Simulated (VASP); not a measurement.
# TiBO3 (P1) in VASP: single point with r2SCAN+U

Aim: the single point of TiBO3 with r2SCAN+U.

All numbers are computed with VASP 6.6.1; they aren't measurements. Logs are shortened: lines on timing, memory, paths and dates and some standing lists are left out, and cuts for length are marked.

**1. The cell of the first run**

The typed cell holds 10 atoms: a = 4.762 Å, b = 4.697 Å, c = 5.752 Å, α = 114.03°, β = 89.97°, γ = 120.48°.

**2. Single point, r2SCAN+U, collinear spin**

Contents of POSCAR:

```
TiBO3
1.0
    4.7618886037     -0.0011409350      0.0008917644
   -2.3819328869      4.0487789955     -0.0072713350
    0.0015896820     -2.7070304987      5.0751043182
Ti B O
2 2 6
Direct
    0.0004758372      0.0012927176      0.0005471927
    0.5003827971      0.0011909303      0.5005255008
    0.2513227957      0.5011722961      0.7504327404
    0.7495049738      0.5011634326      0.2504826869
    0.5398249939      0.5014332478      0.7506124141
    0.2543308491      0.7939433931      0.7492377135
    0.9614878715      0.2086017474      0.7517807262
    0.4610285167      0.5009594460      0.2504022870
    0.7465476042      0.2084944047      0.2517718557
    0.0394033039      0.7938768068      0.2493531942
```

Contents of INCAR.step1:

```
ALGO = Normal
EDIFF = 1E-5
ENCUT = 660
GGA = PE
GGA_COMPAT = F
ISMEAR = -1
ISPIN = 2
ISYM = 0
KPAR = 4
LASPH = T
LCHARG = F
LDAU = T
LDAUJ = 0 0 0
LDAUL = 2 -1 1
LDAUTYPE = 2
LDAUU = 6.41 0 2.59
LMAXMIX = 4
LREAL = F
LWAVE = T
MAGMOM = 1 1 0 0 0 0 0 0 0 0
NBANDS = 48
NELM = 200
PREC = Accurate
SIGMA = 0.0607
```

Contents of INCAR.step2:

```
ALGO = Normal
EDIFF = 1E-6
ENCUT = 660
GGA_COMPAT = F
ISIF = 2
ISMEAR = -1
ISPIN = 2
ISTART = 1
ISYM = 0
KPAR = 4
LASPH = T
LCHARG = T
LDAU = T
LDAUJ = 0 0 0
LDAUL = 2 -1 1
LDAUPRINT = 1
LDAUTYPE = 2
LDAUU = 6.41 0 2.59
LMAXMIX = 4
LMIXTAU = T
LORBIT = 11
LREAL = F
LVHAR = T
LWAVE = F
MAGMOM = 1 1 0 0 0 0 0 0 0 0
METAGGA = R2SCAN
NBANDS = 48
NELM = 200
PREC = Accurate
SIGMA = 0.0607
```

Contents of KPOINTS:

```
k-points
0
Gamma
  5 5 5
```

Potentials or basis: VASP PAW PBE potentials, release 64 (Ti_sv, B, O).

Launch:

```
> cat potpaw_PBE.64/Ti_sv/POTCAR potpaw_PBE.64/B/POTCAR potpaw_PBE.64/O/POTCAR > POTCAR
> cp INCAR.step1 INCAR
> mpirun -np 4 vasp_std > vasp.out
> cp INCAR.step2 INCAR
> mpirun -np 4 vasp_std > vasp.out
```

OUTCAR:

```text
EDIFF = 1E-6
   ENCUT = 660
   ISIF = 2
   ISMEAR = -1
   ISPIN = 2
   ISTART = 1
   ISYM = 0
   LASPH = T
   LORBIT = 11
   LREAL = F
   METAGGA = R2SCAN
   NELM = 200
   PREC = Accurate

 ion  position               nearest neighbor table
   1  0.000  0.001  0.001-   7 2.09  10 2.09   8 2.10   5 2.10   9 2.13   6 2.13
   2  0.500  0.001  0.501-   6 2.08   9 2.08   5 2.10   8 2.10  10 2.13   7 2.13
   3  0.251  0.501  0.750-   7 1.37   6 1.37   5 1.37
   4  0.750  0.501  0.250-  10 1.37   9 1.37   8 1.37
   5  0.540  0.501  0.751-   3 1.37   1 2.10   2 2.10
   6  0.254  0.794  0.749-   3 1.37   2 2.08   1 2.13
   7  0.961  0.209  0.752-   3 1.37   1 2.09   2 2.13
   8  0.461  0.501  0.250-   4 1.37   1 2.10   2 2.10
   9  0.747  0.208  0.252-   4 1.37   2 2.08   1 2.13
  10  0.039  0.794  0.249-   4 1.37   1 2.09   2 2.13

IMPORTANT INFORMATION: All symmetrisations will be switched off!
NOSYMM: (Re-)initialisation of all symmetry stuff for point group C_1.

----------------------------------------------------------------------------------------

                                     Primitive cell

  volume of cell :      97.7454

  direct lattice vectors                    reciprocal lattice vectors
     4.761888604 -0.001140935  0.000891764     0.210018003  0.123673823  0.065901098
    -2.381932887  4.048778996 -0.007271335     0.000034542  0.247245210  0.131879116
     0.001589682 -2.707030499  5.075104318    -0.000036854  0.000332508  0.197217654

  length of vectors
     4.761888824  4.697474694  5.751930153     0.252479169  0.280218301  0.197217938

  position of ions in fractional coordinates (direct lattice)
     0.000475837  0.001292718  0.000547193
     0.500382797  0.001190930  0.500525501
     0.251322796  0.501172296  0.750432740
     0.749504974  0.501163433  0.250482687
     0.539824994  0.501433248  0.750612414
     0.254330849  0.793943393  0.749237714
     0.961487871  0.208601747  0.751780726
     0.461028517  0.500959446  0.250402287
     0.746547604  0.208494405  0.251771856
     0.039403304  0.793876807  0.249353194

  ion indices of the primitive-cell ions
   primitive index   ion index
                 1           1
                 2           2
                 3           3
                 4           4
                 5           5
                 6           6
                 7           7
                 8           8
                 9           9
                10          10

----------------------------------------------------------------------------------------

 KPOINTS: k-points

Automatic generation of k-mesh.
 Grid dimensions read from file:
 generate k-points for:    5    5    5

 Generating k-lattice:

  Cartesian coordinates                     Fractional coordinates (reciprocal lattice)
     0.042003601  0.024734765  0.013180220     0.200000000  0.000000000  0.000000000
     0.000006908  0.049449042  0.026375823    -0.000000000  0.200000000 -0.000000000
    -0.000007371  0.000066502  0.039443531     0.000000000 -0.000000000  0.200000000

  Length of vectors
     0.050495834  0.056043660  0.039443588

  Shift w.r.t. Gamma in fractional coordinates (k-lattice)
     0.000000000  0.000000000  0.000000000

 Subroutine IBZKPT returns following result:
 ===========================================
[... 116 lines left out ...]
  o =  0.1104  v =  0.2630  0.0928  0.0248  0.8463 -0.4532  0.0000  0.0000  0.0000  0.0000  0.0000      0.0000  0.0000  0.0000  0.0000  0.0000  0.0000  0.0000  0.0000  0.0000  0.0000
  o =  0.1175  v =  0.0000  0.0000  0.0000  0.0000  0.0000  0.2380  0.1152  0.0532  0.8641 -0.4250      0.0000  0.0000  0.0000  0.0000  0.0000  0.0000  0.0000  0.0000  0.0000  0.0000
  o =  0.1258  v = -0.4733 -0.8288  0.0200  0.0846 -0.2853  0.0000  0.0000  0.0000  0.0000  0.0000      0.0000  0.0000  0.0000  0.0000  0.0000  0.0000  0.0000  0.0000  0.0000  0.0000
  o =  0.1453  v =  0.0000  0.0000  0.0000  0.0000  0.0000  0.4439  0.8449 -0.0401 -0.0946  0.2802      0.0000  0.0000  0.0000  0.0000  0.0000  0.0000  0.0000  0.0000  0.0000  0.0000
  o =  0.9179  v =  0.0000  0.0000  0.0000  0.0000  0.0000 -0.7343  0.5198  0.1144 -0.0778 -0.4141      0.0000  0.0000  0.0000  0.0000  0.0000  0.0000  0.0000  0.0000  0.0000  0.0000

atom =   2  type =  1  l = 2

 onsite density matrix

spin component  1

  0.0485 -0.0448 -0.0007  0.0148 -0.0018
 -0.0448  0.0927 -0.0025  0.0004  0.0225
 -0.0007 -0.0025  0.0312 -0.0021 -0.0002
  0.0148  0.0004 -0.0021  0.0859  0.0368
 -0.0018  0.0225 -0.0002  0.0368  0.0479

spin component  2

  0.5052  0.2783  0.0807  0.0793 -0.2927
  0.2783  0.3471  0.0539  0.0489 -0.1826
  0.0807  0.0539  0.0523  0.0080 -0.0536
  0.0793  0.0489  0.0080  0.1047 -0.0048
 -0.2927 -0.1826 -0.0536 -0.0048  0.2348

 occupancies and eigenvectors

  o =  0.0163  v = -0.6812 -0.5404 -0.1317 -0.1017  0.4650  0.0000  0.0000  0.0000  0.0000  0.0000      0.0000  0.0000  0.0000  0.0000  0.0000  0.0000  0.0000  0.0000  0.0000  0.0000
  o =  0.0222  v =  0.4890  0.0897 -0.0431 -0.5173  0.6953  0.0000  0.0000  0.0000  0.0000  0.0000      0.0000  0.0000  0.0000  0.0000  0.0000  0.0000  0.0000  0.0000  0.0000  0.0000
  o =  0.0258  v =  0.0000  0.0000  0.0000  0.0000  0.0000 -0.4841 -0.0658 -0.0059  0.4843 -0.7258      0.0000  0.0000  0.0000  0.0000  0.0000  0.0000  0.0000  0.0000  0.0000  0.0000
  o =  0.0314  v = -0.0735 -0.0523  0.9899 -0.0152  0.1085  0.0000  0.0000  0.0000  0.0000  0.0000      0.0000  0.0000  0.0000  0.0000  0.0000  0.0000  0.0000  0.0000  0.0000  0.0000
  o =  0.0377  v =  0.0000  0.0000  0.0000  0.0000  0.0000 -0.1016 -0.0360  0.9899  0.0340  0.0856      0.0000  0.0000  0.0000  0.0000  0.0000  0.0000  0.0000  0.0000  0.0000  0.0000
  o =  0.1102  v =  0.2799 -0.1239 -0.0215  0.8418  0.4441  0.0000  0.0000  0.0000  0.0000  0.0000      0.0000  0.0000  0.0000  0.0000  0.0000  0.0000  0.0000  0.0000  0.0000  0.0000
  o =  0.1170  v =  0.0000  0.0000  0.0000  0.0000  0.0000  0.2559 -0.1510 -0.0447  0.8583  0.4161      0.0000  0.0000  0.0000  0.0000  0.0000  0.0000  0.0000  0.0000  0.0000  0.0000
  o =  0.1260  v = -0.4616  0.8258 -0.0220  0.1150  0.3023  0.0000  0.0000  0.0000  0.0000  0.0000      0.0000  0.0000  0.0000  0.0000  0.0000  0.0000  0.0000  0.0000  0.0000  0.0000
  o =  0.1457  v =  0.0000  0.0000  0.0000  0.0000  0.0000  0.4290 -0.8421  0.0435 -0.1299 -0.2969      0.0000  0.0000  0.0000  0.0000  0.0000  0.0000  0.0000  0.0000  0.0000  0.0000
  o =  0.9179  v =  0.0000  0.0000  0.0000  0.0000  0.0000 -0.7112 -0.5123 -0.1272 -0.1041  0.4524      0.0000  0.0000  0.0000  0.0000  0.0000  0.0000  0.0000  0.0000  0.0000  0.0000

 number of electron      65.9999994 magnetization      -2.0000000

 Free energy of the ion-electron system (eV)
  ---------------------------------------------------
  ext. energy  EPLUGINS =         0.00000000
  ---------------------------------------------------
  free energy    TOTEN  =       -89.31226217 eV

  energy without entropy =      -89.31226217  energy(sigma->0) =      -89.31226217

 E-fermi :   4.9343     XC(G=0): -11.6848

 val. band max:        3.5740992024   @ k =   0.0000   0.4000   0.4000
 cond. band min:       8.3740643681   @ k =   0.4000  -0.4000   0.4000
 fundamental gap:      4.7999651657
 Fermi energy:         4.9342698945

 spin component 1

 k-point     1 :       0.0000    0.0000    0.0000
  band No.  band energies     occupation
      1     -54.5190      1.00000
      2     -54.5125      1.00000
      3     -30.6033      1.00000
      4     -30.5626      1.00000
      5     -29.3711      1.00000
      6     -29.3413      1.00000
[... 2297 lines left out ...]
     44      12.6090      0.00000
     45      13.4878      0.00000

 [... further k-points ...]

 [bands above 45 left out]

------------------------ aborting loop because EDIFF is reached ----------------------------------------

  FORCE on cell =-STRESS in cart. coord.  units (eV):
  Direction    XX          YY          ZZ          XY          YZ          ZX
  --------------------------------------------------------------------------------------
  -------------------------------------------------------------------------------------
  Total        0.4717110      0.6843780      0.3062239     -0.0237980      0.0874432      0.0109293
  in kB        7.7319729     11.2178688      5.0194178     -0.3900808      1.4333107      0.1791453
  external PRESSURE =       7.9897531 kB  Pullay stress =       0.0000000 kB

 VOLUME and BASIS-vectors are now :
 -----------------------------------------------------------------------------
  energy-cutoff  :      660.00
  volume of cell :       97.75
      direct lattice vectors                 reciprocal lattice vectors
     4.761888604 -0.001140935  0.000891764     0.210018003  0.123673823  0.065901098
    -2.381932887  4.048778996 -0.007271335     0.000034542  0.247245210  0.131879116
     0.001589682 -2.707030499  5.075104318    -0.000036854  0.000332508  0.197217654

 POSITION                                       TOTAL-FORCE (eV/Angst)
 -----------------------------------------------------------------------------------
     -0.00081      0.00375      0.00277         0.000215     -0.007049     -0.003528
      2.38073     -1.35069      2.54066         0.004306      0.000373     -0.001914
      0.00421     -0.00260      3.80510         0.033277     -0.002992      0.009559
      2.37572      1.35018      1.26825        -0.034608      0.005780      0.002448
      1.37740     -0.00235      3.80627         0.004813      0.008275     -0.001381
     -0.67883      1.18600      3.79691        -0.021700      0.075567     -0.011280
      4.08282     -1.19161      3.81471        -0.029433     -0.075472      0.004417
      1.00251      1.34990      1.26759        -0.005034     -0.005335      0.001132
      3.05876      0.16174      1.27692         0.022090     -0.080335      0.011423
     -1.70293      2.53918      1.25976         0.026074      0.081189     -0.010874
 -----------------------------------------------------------------------------------
    total drift:                                0.000855     -0.004640     -0.003244

  FREE ENERGIE OF THE ION-ELECTRON SYSTEM (eV)
  ---------------------------------------------------
  free  energy   TOTEN  =       -89.3122621706 eV

  energy  without entropy=      -89.3122621706  energy(sigma->0) =      -89.31226217

 total charge

# of ion       s       p       d       tot
------------------------------------------
    1        2.155   6.164   1.533   9.852
    2        2.155   6.164   1.533   9.852
    3        0.738   1.425   0.000   2.163
    4        0.738   1.425   0.000   2.164
    5        1.555   3.687   0.000   5.243
    6        1.555   3.689   0.000   5.245
    7        1.555   3.689   0.000   5.245
    8        1.555   3.687   0.000   5.243
    9        1.555   3.689   0.000   5.245
   10        1.555   3.689   0.000   5.245
--------------------------------------------------
tot         15.119  37.309   3.066  55.494

 magnetization (x)

# of ion       s       p       d       tot
------------------------------------------
    1       -0.008  -0.007  -0.934  -0.950
    2       -0.008  -0.007  -0.934  -0.950
    3       -0.002  -0.004   0.000  -0.006
    4       -0.002  -0.004   0.000  -0.006
    5        0.001   0.008   0.000   0.008
    6        0.001   0.007   0.000   0.008
    7        0.001   0.007   0.000   0.007
    8        0.001   0.008   0.000   0.008
    9        0.001   0.007   0.000   0.008
   10        0.001   0.007   0.000   0.007
--------------------------------------------------
tot         -0.017   0.022  -1.869  -1.864
```

It took 28 min on 4 MPI ranks of Intel Xeon 6975P-C (Granite Rapids), shared host; peak memory 0.8 GiB.

Results:

```
Free energy                                           : -89.3123 eV
Pressure                                              : 0.8 GPa
Largest force                                         : 0.086 eV/Å
Band gap on the k mesh                                : 4.80 eV (least direct gap 4.92 eV)
Net moment                                            : -2.00 μB per cell
Site moments                                          : Ti -0.95; B -0.01; O +0.01 μB
Valence electrons inside the program's atomic spheres : Ti 9.85; B 2.16; O 5.24, 5.25 (each value once)
```

Forces in eV/Å, atoms in the order of the input:
```
Ti   0.000 -0.007 -0.004
Ti   0.004  0.000 -0.002
B    0.033 -0.003  0.010
B   -0.035  0.006  0.002
O    0.005  0.008 -0.001
O   -0.022  0.076 -0.011
O   -0.029 -0.075  0.004
O   -0.005 -0.005  0.001
O    0.022 -0.080  0.011
O    0.026  0.081 -0.011
```

Stress tensor (GPa, compression positive):
```
 0.77 -0.04  0.02
-0.04  1.12  0.14
 0.02  0.14  0.50
```

Levels at points of the mesh, in eV from the valence-band top:
Spin up:
| k point | band 29 | band 30 | band 31 | band 32 | band 33 | band 34 | band 35 | band 36 |
| --- | --- | --- | --- | --- | --- | --- | --- | --- |
| (0.00, 0.00, 0.00) | -1.61 | -1.20 | -0.61 | -0.59 | 5.67 | 5.77 | 5.99 | 6.44 |
Spin down:
```csv
k point,band 30,band 31,band 32,band 33,band 34,band 35,band 36,band 37,band 38,band 39
"(0.00, 0.00, 0.00)",-1.21,-0.75,-0.62,-0.58,-0.18,4.85,5.02,5.40,5.69,6.49
```

Eigenvalues of the final occupation matrices:
| site | spin | trace | eigenvalues |
| --- | --- | --- | --- |
| site 1 d | 1 | 0.31 | 0.02 0.02 0.03 0.11 0.13 |
| site 1 d | 2 | 1.24 | 0.03 0.04 0.12 0.15 0.92 |
| site 2 d | 1 | 0.31 | 0.02 0.02 0.03 0.11 0.13 |
| site 2 d | 2 | 1.24 | 0.03 0.04 0.12 0.15 0.92 |

Caveat: the PAW data sets were made with another functional, which shifts forces and pressure a little. A k mesh can miss the band edges.
